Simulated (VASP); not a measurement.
A convergence study with VASP on Ge (diamond): a few settings are varied, all else stays as given below, so the limit is that of these other settings. The cell's lengths are 1 % over those of the tabulated start and one atom is moved, so it is off equilibrium.

```
CELL_PARAMETERS angstrom
      0.00000     2.85729     2.85729
      2.85729     0.00000     2.85729
      2.85729     2.85729     0.00000
ATOMIC_POSITIONS crystal
  Ge 0.00000 0.00000 0.00000
  Ge 0.23940 0.26060 0.26060
```

The numbers are results of PBE GGA, VASP's PBE PAW potentials (set 64) (plane waves; VASP), not measurements. The last row used: LREAL = Auto, 600 eV cut-off, 7×7×7 Γ-centred mesh, Gaussian smearing of 0.050 eV, potentials Ge_d.

```
setting                                        E (eV/atom)  pressure (GPa)  largest force (eV/Å)  plane waves
---------------------------------------------  -----------  --------------  --------------------  -----------
ENCUT = 300, LREAL = .FALSE., PREC = Normal        -4.4936            0.26                 0.635          560
ENCUT = 400, LREAL = .FALSE., PREC = Normal        -4.4956            1.32                 0.640          869
ENCUT = 500, LREAL = .FALSE., PREC = Normal        -4.4956            1.60                 0.639         1243
ENCUT = 600, LREAL = .FALSE., PREC = Normal        -4.4958            1.68                 0.639         1580
ENCUT = 300, LREAL = .FALSE., PREC = Accurate      -4.4931            0.22                 0.639          560
ENCUT = 400, LREAL = .FALSE., PREC = Accurate      -4.4955            1.33                 0.639          869
ENCUT = 500, LREAL = .FALSE., PREC = Accurate      -4.4956            1.59                 0.639         1243
ENCUT = 600, LREAL = .FALSE., PREC = Accurate      -4.4958            1.67                 0.639         1580
ENCUT = 300, LREAL = Auto, PREC = Normal           -4.4944            0.29                 0.636          560
ENCUT = 400, LREAL = Auto, PREC = Normal           -4.4960            1.32                 0.640          869
ENCUT = 500, LREAL = Auto, PREC = Normal           -4.4960            1.60                 0.639         1243
ENCUT = 600, LREAL = Auto, PREC = Normal           -4.4963            1.69                 0.639         1580
ENCUT = 300, LREAL = Auto, PREC = Accurate               …               …                 0.639          560
ENCUT = 400, LREAL = Auto, PREC = Accurate         -4.4959            1.33                 0.639          869
ENCUT = 500, LREAL = Auto, PREC = Accurate         -4.4959            1.59                 0.639         1243
ENCUT = 600, LREAL = Auto, PREC = Accurate         -4.4963            1.67                 0.639         1580
```

Question: Some entries are withheld; supply them.

Answer: 
- ENCUT = 300, LREAL = Auto, PREC = Accurate, E (eV/atom): -4.4934
- ENCUT = 300, LREAL = Auto, PREC = Accurate, pressure (GPa): 0.23

Left out are rungs that failed or repeat a setting and relaxations that didn't move; long series are thinned to 24 rows.

The compound is Ge in the diamond structure. The cell was not relaxed at this level, it is distorted from the ideal structure.
